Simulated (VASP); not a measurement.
Input:

```yaml
crystal:
  lattice:
    - [2.07092, -3.58694, 0.00000]
    - [2.07092, 3.58694, 0.00000]
    - [0.00000, 0.00000, 5.73252]
  atoms:
    - { symbol: Mn, position: [0.00000, 0.00000, 0.50000], spin: 3.8 }
    - { symbol: Mn, position: [0.00000, 0.00000, 0.00000], spin: 3.8 }
    - { symbol: Sb, position: [0.33333, 0.66667, 0.25000], spin: -0.2 }
    - { symbol: Sb, position: [0.66667, 0.33333, 0.75000], spin: -0.2 }
```

These are r2SCAN meta-GGA, VASP's PBE PAW potentials (set 64) (plane waves; VASP) values and carry that method's errors. Settings: 400 eV cut-off, 10×10×6 Γ-centred mesh, tetrahedra with Blöchl corrections, potentials Mn_pv Sb.

The cores are frozen, which limits the accuracy of field gradients.

Task: Give the principal components of the electric field gradient (V/Å²) and the asymmetry η at each nucleus.

Result: 
| atom | Vxx | Vyy | Vzz | η |
|---|---|---|---|---|
| Mn1 | 15.0 | 15.0 | -30.0 | 0.00 |
| Mn2 | 15.0 | 15.0 | -30.0 | 0.00 |
| Sb3 | -23.0 | -23.0 | 46.1 | 0.00 |
| Sb4 | -23.0 | -23.0 | 46.1 | 0.00 |

The compound is MnSb in the NiAs type structure. It was relaxed first.
